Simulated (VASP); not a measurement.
# A VASP study of ZnP2Pd2 (vdW-DF-cx): structure first, properties next, part 3 of 4

Wanted: the relaxed cell of ZnP2Pd2 and its properties. The cell is invented: it takes the structure of a Materials Project entry for EuP2Pd2 (space group 139 there), with some of its atoms replaced by other elements, volume scaled by an estimate. It may not be a known or stable phase.

VASP 6.6.1; vdW-DF-cx; plane waves and PAW (Pd, Zn, P); invented cell.

So far. Step 3 (Relaxing cell and atoms (vdW-DF-cx)): It ends with a largest force of 0.002 eV/Å and a pressure of 0.03 GPa. Step 4 (Density, ELF and potential (vdW-DF-cx)): In this run the pressure is 0.02 GPa, small enough to go on. The relaxed cell has a = 4.327, c = 8.416 Å (conventional setting).

## (5) Bands along the symmetry lines (vdW-DF-cx)

Levels along the symmetry lines show where the bands peak and cross; KPOINTS_OPT computes them in the converged potential.

INCAR

```
SYSTEM = ZnP2Pd2
PREC = Accurate
ENCUT = 400
EDIFF = 1E-06
NELM = 100
ISMEAR = 0
SIGMA = 0.05
LREAL = .FALSE.
ALGO = Normal
GGA = CX
AGGAC = 0
LUSE_VDW = .TRUE.
LASPH = .TRUE.
NBANDS = 36
LORBIT = 11
LWAVE = .FALSE.
LCHARG = .FALSE.
KPAR = 2
```

POSCAR

```
ZnP2Pd2
1.0
   -2.1634270442      2.1634270442      4.2079652805
    2.1634270442     -2.1634270442      4.2079652805
    2.1634270442      2.1634270442     -4.2079652805
Pd Zn P
2 1 2
Direct
    0.2500000000      0.7500000000      0.5000000000
    0.7500000000      0.2500000000      0.5000000000
    0.0000000000      0.0000000000      0.0000000000
    0.3737700178      0.3737700178      0.0000000000
    0.6262299822      0.6262299822      0.0000000000
```

KPOINTS

```
Automatic mesh
0
Gamma
9 9 9
0 0 0
```

KPOINTS_OPT

```
Line mode
16
Line-mode
Reciprocal
  0.00000000   0.00000000   0.00000000 GAMMA
  0.00000000   0.00000000   0.50000000 X

  0.00000000   0.00000000   0.50000000 X
 -0.13216310   0.13216310   0.50000000 Y

 -0.13216310   0.13216310   0.50000000 Y
 -0.31608155   0.31608155   0.31608155 S

 -0.31608155   0.31608155   0.31608155 S
  0.00000000   0.00000000   0.00000000 GAMMA

  0.00000000   0.00000000   0.00000000 GAMMA
  0.50000000   0.50000000  -0.50000000 Z

  0.50000000   0.50000000  -0.50000000 Z
  0.31608155   0.68391845  -0.31608155 S1

  0.31608155   0.68391845  -0.31608155 S1
  0.00000000   0.50000000   0.00000000 N

  0.00000000   0.50000000   0.00000000 N
  0.25000000   0.25000000   0.25000000 P

  0.25000000   0.25000000   0.25000000 P
  0.50000000   0.50000000  -0.13216310 Y1

  0.50000000   0.50000000  -0.13216310 Y1
  0.50000000   0.50000000  -0.50000000 Z

  0.00000000   0.00000000   0.50000000 X
  0.25000000   0.25000000   0.25000000 P
```

PAW data sets: Pd, Zn and P (PBE family, release 64).

The run is started by

```sh
mpirun -np 2 vasp_std
```

Output:

```text
[... set-up lines as in an earlier step ...]
 entering main loop
       N       E                     dE             d eps       ncg     rms          rms(c)
DAV:   1     0.261675674099E+03    0.26168E+03   -0.16340E+04  5416   0.107E+03
DAV:   2     0.568523121748E+01   -0.25599E+03   -0.23746E+03  5520   0.266E+02
DAV:   3    -0.132887839945E+02   -0.18974E+02   -0.18497E+02  6276   0.760E+01
DAV:   4    -0.136742597788E+02   -0.38548E+00   -0.38450E+00  6268   0.107E+01
DAV:   5    -0.136812256318E+02   -0.69659E-02   -0.69649E-02  6336   0.143E+00    0.162E+01
DAV:   6    -0.127167897064E+02    0.96444E+00   -0.29819E+00  6672   0.219E+01    0.944E+00
DAV:   7    -0.125580015115E+02    0.15879E+00   -0.74824E-01  6072   0.725E+00    0.519E+00
DAV:   8    -0.125175273963E+02    0.40474E-01   -0.14927E-01  6484   0.406E+00    0.871E-01
DAV:   9    -0.125150701012E+02    0.24573E-02   -0.10770E-02  6868   0.162E+00    0.275E-01
DAV:  10    -0.125148698036E+02    0.20030E-03   -0.18477E-03  6112   0.286E-01    0.136E-01
DAV:  11    -0.125148884195E+02   -0.18616E-04   -0.20259E-04  6064   0.102E-01    0.497E-02
DAV:  12    -0.125148889326E+02   -0.51307E-06   -0.11724E-05  6176   0.324E-02    0.797E-03
DAV:  13    -0.125148887540E+02    0.17856E-06   -0.17084E-06  4340   0.965E-03
   1 F= -.12514889E+02 E0= -.12513741E+02  d E =-.229463E-02
 Start KPOINTS_OPT (optional k-point list driver)
k-point batch [1-75\176]
       N       E                     dE             ncg
DAV:   1     0.286018269892E+05   -0.30242E+05     5416
DAV:   2     0.938877476084E+04   -0.19213E+05     5484
DAV:   3     0.796344869717E+04   -0.14253E+04     6380
DAV:   4     0.793430386055E+04   -0.29145E+02     6156
DAV:   5     0.793372538103E+04   -0.57848E+00     6672
DAV:   6     0.793370608559E+04   -0.19295E-01     6304
DAV:   7     0.793370512128E+04   -0.96431E-03     6792
DAV:   8     0.793370508180E+04   -0.39487E-04     5640
DAV:   9     0.793370508006E+04   -0.17355E-05     3892
DAV:  10     0.793370507968E+04   -0.37563E-06     3592
[...]
k-point batch [151-176\176]
       N       E                     dE             ncg
DAV:   1     0.644124272442E+05   -0.18710E+05     1880
DAV:   2     0.576883246071E+05   -0.67241E+04     1904
DAV:   3     0.571950361452E+05   -0.49329E+03     2224
DAV:   4     0.571851265223E+05   -0.99096E+01     2168
DAV:   5     0.571849261549E+05   -0.20037E+00     2280
DAV:   6     0.571849193930E+05   -0.67619E-02     2192
DAV:   7     0.571849190576E+05   -0.33544E-03     2284
DAV:   8     0.571849190428E+05   -0.14797E-04     1976
DAV:   9     0.571849190421E+05   -0.68023E-06     1308
```

The job ended after 2.5 min (2 MPI ranks of Intel Xeon 6975P-C (Granite Rapids), shared host; peak memory 1.1 GiB).

OUTCAR, selected parts (step 5):

```text
   k-points           NKPTS =     75   k-points in BZ     NKDIM =     75   number of bands    NBANDS=     36

   NELECT =      42.0000    total number of electrons

 E-fermi :   8.0977

 k-point     1 :       0.0000    0.0000    0.0000
  band No.  band energies     occupation
    ...
     17       5.1443      2.00000
     18       5.9093      2.00000
     19       6.6094      2.00000
     20       6.6094      2.00000
     21       7.8316      2.00000
     22       8.1250      0.43868
     23       8.1250      0.43868
     24      10.3910      0.00000
     25      11.2658      0.00000
     26      11.8308      0.00000
    ...

Total vdW correction in eV:      7.3379802

  Total        0.0401709      0.0401709     -0.0236975      0.0000000      0.0000000      0.0000000
  in kB        0.8169690      0.8169690     -0.4819448      0.0000000      0.0000000      0.0000000
  external PRESSURE =       0.3839977 kB  Pullay stress =       0.0000000 kB

 POSITION                                       TOTAL-FORCE (eV/Angst)
 -----------------------------------------------------------------------------------
      2.16343      0.00000      2.10398        -0.000000     -0.000000      0.000000
      0.00000      2.16343      2.10398        -0.000000     -0.000000      0.000000
      0.00000      0.00000      0.00000        -0.000000     -0.000000      0.000000
      0.00000      0.00000      3.14562         0.000000      0.000000      0.001952
      0.00000      0.00000      5.27031         0.000000      0.000000     -0.001952
 -----------------------------------------------------------------------------------
    total drift:                               -0.000000      0.000000     -0.000000

  FREE ENERGIE OF THE ION-ELECTRON SYSTEM (eV)
  ---------------------------------------------------
  free  energy   TOTEN  =       -12.5148887540 eV

  energy  without entropy=      -12.5125941243  energy(sigma->0) =      -12.51374144

Total vdW correction in eV:      7.3379754

[... 8 parts as in an earlier step ...]

[... 8 further parts left out ...]
```

Spin-orbit coupling is off here; it would split degenerate levels.

Numbers from this step:

```
bands    : 36
pressure : 0.03840 GPa
```

Electronic bands along the path, in eV, zero at the Fermi level; # counts the bands kept:

```tsv
point	#16	#17	#18	#19	#20	#21	#22	#23
Γ	-2.19	-1.49	-1.49	-0.27	0.03	0.03	2.29	3.17
0.53 of the way	-3.00	-1.55	-1.43	-1.28	-1.26	-0.01	3.35	4.00
X	-3.31	-3.16	-1.98	-1.39	0.05	0.80	2.48	5.24
0.47 of the way	-3.19	-3.10	-1.97	-1.30	0.15	0.90	2.47	5.18
Y	-3.28	-2.48	-1.96	-0.97	0.53	1.24	2.43	4.01
0.47 of the way	-3.43	-2.11	-1.33	-0.14	1.13	1.21	2.39	2.93
S	-3.51	-1.55	-1.26	0.34	0.71	1.72	2.80	2.90
0.53 of the way	-3.01	-1.87	-0.69	-0.19	0.00	0.12	1.57	2.80
Γ	-2.19	-1.49	-1.49	-0.27	0.03	0.03	2.29	3.17
0.53 of the way	-2.33	-2.33	-2.19	0.71	1.21	1.21	2.24	2.94
Z	-2.80	-2.72	-2.19	1.34	1.46	2.01	2.31	2.31
0.53 of the way	-3.17	-1.84	-1.80	0.97	1.20	2.15	2.38	2.92
S1	-3.51	-1.55	-1.26	0.34	0.71	1.72	2.80	2.90
0.53 of the way	-3.28	-1.65	-0.86	0.30	0.83	1.12	1.69	3.58
N	-3.20	-1.71	-0.55	0.65	0.69	0.82	1.15	3.78
0.47 of the way	-3.43	-1.86	-1.76	-0.97	0.07	1.22	3.23	3.77
P	-3.30	-2.14	-2.14	-0.64	-0.64	-0.18	3.66	5.06
0.47 of the way	-3.35	-2.52	-2.00	-1.16	0.03	0.33	3.03	5.34
Y1	-3.28	-2.48	-1.96	-0.97	0.53	1.24	2.43	4.01
0.47 of the way	-3.39	-1.95	-1.23	0.67	1.07	2.17	2.19	3.16
Z	-2.80	-2.72	-2.19	1.34	1.46	2.01	2.31	2.31
jump to X	-3.31	-3.16	-1.98	-1.39	0.05	0.80	2.48	5.24
0.47 of the way	-3.31	-2.62	-2.00	-1.27	-0.07	0.35	2.91	5.71
P	-3.30	-2.14	-2.14	-0.64	-0.64	-0.18	3.66	5.06
```

Of the projections kept (Pd, Zn, P), the largest for each band there; the rest of the weight can lie on other orbitals:

```tsv
point	#16	#17	#18	#19	#20	#21	#22	#23
Γ	Pd 1.00	Pd 0.74	Pd 0.74	Pd 0.48	Pd 0.65	Pd 0.65	Pd 0.70	Pd 0.82
X	Pd 1.00	Pd 0.96	Pd 0.94	Pd 0.87	Pd 0.46	Pd 0.53	Pd 0.47	Pd 0.84
Y	Pd 0.96	Pd 0.68	Pd 0.94	Pd 0.79	Pd 0.43	Pd 0.56	Pd 0.44	Pd 0.37
S	Pd 0.96	Pd 0.56	Pd 0.78	Pd 0.67	Pd 0.64	Pd 0.58	Zn 0.46	P 0.50
Γ	Pd 1.00	Pd 0.74	Pd 0.74	Pd 0.48	Pd 0.65	Pd 0.65	Pd 0.70	Pd 0.82
Z	Pd 0.90	Zn 0.49	Pd 1.00	Pd 0.64	P 0.52	Pd 0.95	P 0.51	P 0.51
```

There is no gap at this level.

## (6) Total and projected DOS (vdW-DF-cx)

Here the states are counted by energy and projected on the atoms. The mesh is finer than in the run before.

INCAR, as its differences from that of step 5:

```diff
@@ -5,3 +5,3 @@
 NELM = 100
-ISMEAR = 0
+ISMEAR = -5
 SIGMA = 0.05
@@ -18 +18,2 @@
 KPAR = 2
+NEDOS = 2001
```

POSCAR is that of step 5.

KPOINTS

```
Automatic mesh
0
Gamma
13 13 13
0 0 0
```

The run is started by

```sh
mpirun -np 2 vasp_std
```

Output:

```text
[... set-up lines as in an earlier step ...]
 entering main loop
       N       E                     dE             d eps       ncg     rms          rms(c)
DAV:   1     0.263124628591E+03    0.26312E+03   -0.16359E+04 14160   0.106E+03
DAV:   2     0.592490522226E+01   -0.25720E+03   -0.23836E+03 14472   0.267E+02
DAV:   3    -0.132736826131E+02   -0.19199E+02   -0.18701E+02 16408   0.765E+01
DAV:   4    -0.136657724487E+02   -0.39209E+00   -0.39119E+00 16344   0.109E+01
DAV:   5    -0.136727560448E+02   -0.69836E-02   -0.69833E-02 16588   0.143E+00    0.162E+01
DAV:   6    -0.127090014259E+02    0.96375E+00   -0.29677E+00 17376   0.220E+01    0.946E+00
DAV:   7    -0.125513221269E+02    0.15768E+00   -0.75836E-01 16048   0.722E+00    0.518E+00
DAV:   8    -0.125107591051E+02    0.40563E-01   -0.14985E-01 17012   0.414E+00    0.890E-01
DAV:   9    -0.125082919853E+02    0.24671E-02   -0.11119E-02 18064   0.166E+00    0.274E-01
DAV:  10    -0.125080680637E+02    0.22392E-03   -0.18845E-03 15760   0.287E-01    0.136E-01
DAV:  11    -0.125080766689E+02   -0.86052E-05   -0.20742E-04 15852   0.102E-01    0.496E-02
DAV:  12    -0.125080808640E+02   -0.41950E-05   -0.11907E-05 16124   0.327E-02    0.800E-03
DAV:  13    -0.125080802476E+02    0.61636E-06   -0.16741E-06 10884   0.101E-02
   1 F= -.12508080E+02 E0= -.12508080E+02  d E =0.000000E+00
 -----------------------------------------------------------------------------
|                                                                             |
|           W    W    AA    RRRRR   N    N  II  N    N   GGGG   !!!           |
|           W    W   A  A   R    R  NN   N  II  NN   N  G    G  !!!           |
|           W    W  A    A  R    R  N N  N  II  N N  N  G       !!!           |
|           W WW W  AAAAAA  RRRRR   N  N N  II  N  N N  G  GGG   !            |
|           WW  WW  A    A  R   R   N   NN  II  N   NN  G    G                |
|           W    W  A    A  R    R  N    N  II  N    N   GGGG   !!!           |
|                                                                             |
|     Tetrahedron method does not include variations of the Fermi             |
|     occupations, so forces and stress will be inaccurate. We suggest        |
|     using a different smearing scheme ISMEAR = 1 or 2 for metals in         |
|     relaxations.                                                            |
|                                                                             |
 -----------------------------------------------------------------------------
```

Run time: 3.4 min. Hardware: 2 MPI ranks; peak memory 1.4 GiB; 6.8 min of CPU time.

OUTCAR, selected parts (step 6):

```text
   k-points           NKPTS =    196   k-points in BZ     NKDIM =    196   number of bands    NBANDS=     36

   NELECT =      42.0000    total number of electrons

 E-fermi :   8.1032

 k-point     1 :       0.0000    0.0000    0.0000
  band No.  band energies     occupation
    ...
     18       5.9115      2.00000
     19       6.6105      2.00000
     20       6.6105      2.00000
     21       7.8322      2.00000
     22       8.1254      0.72513
     23       8.1254      0.07612
     24      10.3924      0.00000
     25      11.2659      0.00000
     26      11.8319      0.00000
     27      12.3780      0.00000
    ...

Total vdW correction in eV:      7.3380078

  Total       -0.0578012     -0.0578012      0.2073400      0.0000000     -0.0000000      0.0000000
  in kB       -1.1755217     -1.1755217      4.2167412      0.0000000     -0.0000000      0.0000000
  external PRESSURE =       0.6218993 kB  Pullay stress =       0.0000000 kB

 POSITION                                       TOTAL-FORCE (eV/Angst)
 -----------------------------------------------------------------------------------
      2.16343      0.00000      2.10398         0.000000      0.000000     -0.000000
      0.00000      2.16343      2.10398         0.000000      0.000000     -0.000000
      0.00000      0.00000      0.00000         0.000000      0.000000     -0.000000
      0.00000      0.00000      3.14562        -0.000000     -0.000000     -0.005536
      0.00000      0.00000      5.27031        -0.000000     -0.000000      0.005536
 -----------------------------------------------------------------------------------
    total drift:                               -0.000000      0.000000     -0.000000

  FREE ENERGIE OF THE ION-ELECTRON SYSTEM (eV)
  ---------------------------------------------------
  free  energy   TOTEN  =       -12.5080802476 eV

  energy  without entropy=      -12.5080802476  energy(sigma->0) =      -12.50808025

Total vdW correction in eV:      7.3380081

[... 6 parts as in an earlier step ...]

[... 10 further parts left out ...]
```

With tetrahedra the forces and stress of a metal are not exact derivatives of the energy.

Numbers from this step:

```
irreducible k-points   : 196
Fermi energy           : 8.103 eV
pressure               : 0.06219 GPa
DOS at the Fermi level : 2.662 states/eV/cell
```

The density of states has structure finer than the step of the table below, so its rows give means over 1 eV, whole bins alone (the curve runs from -12.0 to 5.60 eV). Peaks (eV: height): total -7.3: 49.4, -5.1: 11.4, -3.4: 11.5; Pd d -5.1: 7.55, -3.4: 9.51, -2.0: 4.04; P p -7.6: 0.591, -7.0: 0.732, -5.9: 0.887, -5.1: 1.11; P s -10.4: 1.14, 3.6: 0.142; Zn d -7.3: 45.6.

States under -12.0 eV and over 5.6 eV are left out. Table of density of states by energy, zero at the Fermi level; means over each step; values in states/eV/cell:

```tsv
energy (eV)	total	Pd d	P p	P s	Zn d
-11	1.11	0.120	0.0429	0.442	0.0109
-10	0.845	0.116	0.0309	0.366	0.00616
-9	0	0	0	0	0
-8	1.74	0.187	0.151	0.00714	0.900
-7	10.6	0.534	0.345	0.0304	8.37
-6	3.93	1.55	0.671	0.0179	0.294
-5	5.56	3.53	0.584	0.0165	0.102
-4	6.46	5.01	0.192	0.0368	0.0568
-3	3.75	2.99	0.100	0.0168	0.0328
-2	2.92	1.78	0.184	0.0807	0.0186
-1	1.99	0.914	0.269	0.0282	0.0203
0	2.34	0.770	0.393	0.0608	0.0190
1	2.43	0.745	0.451	0.0920	0.0136
2	1.11	0.195	0.173	0.0517	0.00535
3	1.96	0.296	0.246	0.108	0.0166
4	2.37	0.291	0.295	0.0818	0.0206
5	2.25	0.212	0.275	0.0505	0.0220
```

The finer mesh and the other smearing move the Fermi level by +0.01 eV from the 9×9×9 run, a small shift, which tests the Fermi level alone. Of the states within 0.3 eV of the Fermi level, the largest shares in the PAW spheres are Pd d 33 % and P p 17 %. The rest lies in smaller channels or between the spheres.

## (7) Core-level energies (vdW-DF-cx)

Core levels shift with the potential at each site, so they tell like atoms on unlike sites apart.

INCAR, as its differences from that of step 6:

```diff
@@ -5,3 +5,3 @@
 NELM = 100
-ISMEAR = -5
+ISMEAR = 0
 SIGMA = 0.05
@@ -13,3 +13,3 @@
 LASPH = .TRUE.
-NBANDS = 36
+NBANDS = 27
 LORBIT = 11
@@ -18,2 +18,2 @@
 KPAR = 2
-NEDOS = 2001
+ICORELEVEL = 1
```

POSCAR is that of step 6.

KPOINTS

```
Automatic mesh
0
Gamma
9 9 9
0 0 0
```

The run is started by

```sh
mpirun -np 2 vasp_std
```

Output:

```text
[... set-up lines as in an earlier step ...]
 entering main loop
       N       E                     dE             d eps       ncg     rms          rms(c)
DAV:   1     0.265126216291E+03    0.26513E+03   -0.17466E+04  4050   0.143E+03
DAV:   2     0.524835645641E+01   -0.25988E+03   -0.25052E+03  4214   0.327E+02
DAV:   3    -0.132846723328E+02   -0.18533E+02   -0.18176E+02  4868   0.922E+01
DAV:   4    -0.136735654772E+02   -0.38889E+00   -0.38750E+00  4737   0.131E+01
DAV:   5    -0.136812286278E+02   -0.76632E-02   -0.76600E-02  4857   0.190E+00    0.162E+01
DAV:   6    -0.127004384444E+02    0.98079E+00   -0.52998E+00  5124   0.292E+01    0.932E+00
DAV:   7    -0.125561576984E+02    0.14428E+00   -0.12039E+00  4794   0.103E+01    0.518E+00
DAV:   8    -0.125186553075E+02    0.37502E-01   -0.19779E-01  4932   0.601E+00    0.108E+00
DAV:   9    -0.125150264166E+02    0.36289E-02   -0.18944E-02  5360   0.257E+00    0.274E-01
DAV:  10    -0.125148813208E+02    0.14510E-03   -0.28023E-03  4475   0.418E-01    0.140E-01
DAV:  11    -0.125148930705E+02   -0.11750E-04   -0.36123E-04  4624   0.149E-01    0.537E-02
DAV:  12    -0.125148887821E+02    0.42885E-05   -0.39751E-05  4549   0.592E-02    0.782E-03
DAV:  13    -0.125148887989E+02   -0.16789E-07   -0.36163E-06  4328   0.149E-02
   1 F= -.12514889E+02 E0= -.12513741E+02  d E =-.229491E-02
```

Wall time 1.9 min (2 MPI ranks); peak memory 1.1 GiB.

OUTCAR, selected parts (step 7):

```text
   NELECT =      42.0000    total number of electrons

 the core state eigenenergies are
   1-  1s -24153.3127  2s  -3519.7124  2p  -3154.4615  3s   -628.1328  3p   -508.1298
       3d   -317.6769  4s    -77.1850  4p    -42.9111
   2-  1s -24153.3127  2s  -3519.7124  2p  -3154.4615  3s   -628.1328  3p   -508.1298
       3d   -317.6769  4s    -77.1850  4p    -42.9111
   3-  1s  -9513.3551  2s  -1146.8006  2p   -992.4624  3s   -117.8903  3p    -72.0583

   4-  1s  -2071.3333  2s   -161.2728  2p   -111.7637
   5-  1s  -2071.3333  2s   -161.2728  2p   -111.7637

 E-fermi :   8.0978

 k-point     1 :       0.0000    0.0000    0.0000
  band No.  band energies     occupation
    ...
     17       5.1445      2.00000
     18       5.9095      2.00000
     19       6.6094      2.00000
     20       6.6094      2.00000
     21       7.8317      2.00000
     22       8.1251      0.43839
     23       8.1251      0.43839
     24      10.3911      0.00000
     25      11.2658      0.00000
     26      11.8308      0.00000
    ...

Total vdW correction in eV:      7.3379284

  Total        0.0265185      0.0265185     -0.0358331      0.0000000     -0.0000000     -0.0000000
  in kB        0.5393157      0.5393157     -0.7287486      0.0000000     -0.0000000     -0.0000000
  external PRESSURE =       0.1166276 kB  Pullay stress =       0.0000000 kB

 POSITION                                       TOTAL-FORCE (eV/Angst)
 -----------------------------------------------------------------------------------
      2.16343      0.00000      2.10398         0.000000      0.000000      0.000000
      0.00000      2.16343      2.10398         0.000000      0.000000      0.000000
      0.00000      0.00000      0.00000         0.000000      0.000000      0.000000
      0.00000      0.00000      3.14562        -0.000000     -0.000000      0.001764
      0.00000      0.00000      5.27031        -0.000000     -0.000000     -0.001764
 -----------------------------------------------------------------------------------
    total drift:                               -0.000000      0.000000     -0.000000

  FREE ENERGIE OF THE ION-ELECTRON SYSTEM (eV)
  ---------------------------------------------------
  free  energy   TOTEN  =       -12.5148887989 eV

  energy  without entropy=      -12.5125938915  energy(sigma->0) =      -12.51374135

Total vdW correction in eV:      7.3379776

[... 10 parts as in an earlier step ...]

[... 6 further parts left out ...]
```

These are scalar-relativistic Kohn-Sham levels of the ground state, with no core hole, so they are not binding energies.

Numbers from this step:

| Item | Value |
| --- | --- |
| bands | 27 |
| irreducible k-points | 75 |
| Fermi energy | 8.098 eV |
| pressure | 0.01166 GPa |

Kohn-Sham core levels. Core levels, by row:

```tsv
atom	shell	level below the Fermi level (eV)
Pd1	1s	24161
Pd1	2s	3528
Pd1	2p	3163
Pd1	3s	636.2
Pd1	3p	516.2
Pd1	3d	325.8
Pd1	4s	85.28
Pd1	4p	51.01
Pd2	1s	24161
Pd2	2s	3528
Pd2	2p	3163
Pd2	3s	636.2
Pd2	3p	516.2
Pd2	3d	325.8
Pd2	4s	85.28
Pd2	4p	51.01
Zn3	1s	9521
Zn3	2s	1155
Zn3	2p	1001
Zn3	3s	126
Zn3	3p	80.16
P4	1s	2079
P4	2s	169.4
P4	2p	119.9
P5	1s	2079
P5	2s	169.4
P5	2p	119.9
```

Atoms of one element give levels within 0.1 eV of each other.

(Continued in part 4 of 4.)

[Lines on the potential files, build, host, timing and source positions are cut from VASP's logs without a mark.]

[Logs are printed without paths, hosts, clocks, repeated set-up lines and the standing remarks that a program may print on its own settings, such as how far it seeks lower states.]

[Hosts, paths, dates, database ids (printed as entryN), source tags and the programs' standing remarks are cut or masked in the printed files.]

[A measured line is paired with the nearest computed mode of its activity, which favours agreement.]

[In band tables of VASP the shares of atoms and orbitals are scaled to a sum of 1 inside the atoms' spheres.]
